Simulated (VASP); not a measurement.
Computed with LDA (Ceperley-Alder, Perdew-Zunger), VASP's LDA PAW potentials (set 64) (plane waves; VASP).

Gaps are without spin-orbit coupling.

- volume per atom = 10.62 Å^3/atom
- band gap (over mesh and band path) = 3.32 eV
- smallest direct gap (over mesh and band path) = 3.77 eV

Q: Which relaxed crystal gives these values?
A. CdCl2, P-4m2 (115)
B. GaN, F-43m (216)
C. ZrS2, P-3m1 (164)
D. ZrO2, Fm-3m (225)

A: D, ZrO2, Fm-3m (225)
